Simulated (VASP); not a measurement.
Crystal: Na3BiAu.

```
Na Bi Au
1.0
     4.77522    0.00000    0.00000
     0.00000    4.77522    0.00000
     0.00000    0.00000    4.77522
Na Bi Au
3 1 1
Direct
  0.50000 0.50000 0.00000
  0.00000 0.50000 0.50000
  0.50000 0.00000 0.50000
  0.00000 0.00000 0.00000
  0.50000 0.50000 0.50000
```

The cell was built by a generator and needn't be a form met in nature.

The cell isn't the ideal one: species swapped into the Tm3InN type (Pm-3m, No. 221).

```yaml
Program: VASP 6.6.1
Task: relaxation of cell and atoms
Functional: PBE
Potentials_or_basis: VASP PAW PBE potentials, release 64 (Na_pv, Bi_d, Au)
Cutoff: 600 eV
k_mesh: 4 × 4 × 4
Occupations: gaussian, width 0.1 eV
Spin: no spin polarisation
```

At the start: pressure 18.0 GPa; volume 21.78 Å³/atom.

Question: Where does the relaxation end?

Answer: Over 5 steps the energy falls by 431.4 meV/atom and the volume is 33.04 Å³/atom (+51.7 %); space group Pm-3m (No. 221, to 0.05 Å).

Step by step:
| step | energy change (eV) | largest force (eV/Å) | pressure (GPa) | volume (Å³) |
| --- | --- | --- | --- | --- |
| 1 | 0.0000 | 0.0000 | 17.96 | 108.89 |
| 2 | -2.0945 | 0.0000 | 1.68 | 152.06 |
| 3 | -2.1466 | 0.0000 | 0.63 | 159.40 |
| 4 | -2.1275 | 0.0000 | -0.93 | 174.81 |
| 5 | -2.1570 | 0.0000 | -0.02 | 165.19 |

Final structure:
```
CELL_PARAMETERS angstrom
5.48690 0.00000 0.00000
0.00000 5.48690 0.00000
0.00000 0.00000 5.48690
ATOMIC_POSITIONS crystal
Na 0.50000 0.50000 0.00000
Na 0.00000 0.50000 0.50000
Na 0.50000 0.00000 0.50000
Bi 0.00000 0.00000 0.00000
Au 0.50000 0.50000 0.50000
```

Caveat: the volume moved by over 15 % at a fixed basis, so the end points are rough.

The PBE cell relaxation behind this (5 atoms in its input) took 1.8 min (wall time) on one MPI rank of AMD EPYC 7R13 (Zen 3). The command was `mpirun -np 1 vasp_std > vasp.out`. The host was shared with other jobs, which can slow a run.
